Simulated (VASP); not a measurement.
VASP runs on SiC (zinc blende) share one base input (PBE GGA, plane waves, VASP's PBE PAW potentials (set 64)) and change the settings named in each case.

**INCAR**
```
# general
SYSTEM=SiC
PREC  =Accurate
ENCUT =520
LREAL =.FALSE.
LASPH =.TRUE.

# electronic loop
EDIFF =1E-6
NELM  =100
ALGO  =Normal

# smearing
ISMEAR=0
SIGMA =0.05

# functional
GGA   =PE

# ions
ISIF  =2

# output
LWAVE =.FALSE.
LCHARG=.FALSE.
```

KPOINTS:
```
K-points
0
gamma
9 9 9
0 0 0
```

**POSCAR**
```
SiC
1
    0.0000000000     2.1800000000     2.1800000000
    2.1800000000     0.0000000000     2.1800000000
    2.1800000000     2.1800000000     0.0000000000
Si C
1 1
Direct
  0.0000000000   0.0000000000   0.0000000000
  0.2500000000   0.2500000000   0.2500000000
```

POTCAR, in this order: Si C (PBE.64 set). Program: vasp_std.

| change | E (eV/atom) | P (GPa) | gap on the mesh (eV) | electronic steps |
|---|---|---|---|---|
| base run | -7.5290 | 2.91 | 1.50 | 12 |
| EDIFF = 1E-2 | ___ | ___ | ___ | ___ |
| EDIFF = 1E-3 | -7.5289 | 2.88 | 1.50 | 9 |
| EDIFF = 1E-4 | -7.5290 | 2.93 | 1.50 | 11 |
| EDIFF = 1E-5 | -7.5290 | 2.93 | 1.50 | 11 |
| EDIFF = 1E-8 | -7.5290 | 2.90 | 1.50 | 14 |

### Question
Some entries are withheld; supply them.

### Answer

- EDIFF = 1E-2, E (eV/atom): -7.5288
- EDIFF = 1E-2, P (GPa): 3.16
- EDIFF = 1E-2, gap on the mesh (eV): 1.51
- EDIFF = 1E-2, electronic steps: 8

The compound is SiC in the zinc blende structure. The cell was not relaxed at this level.
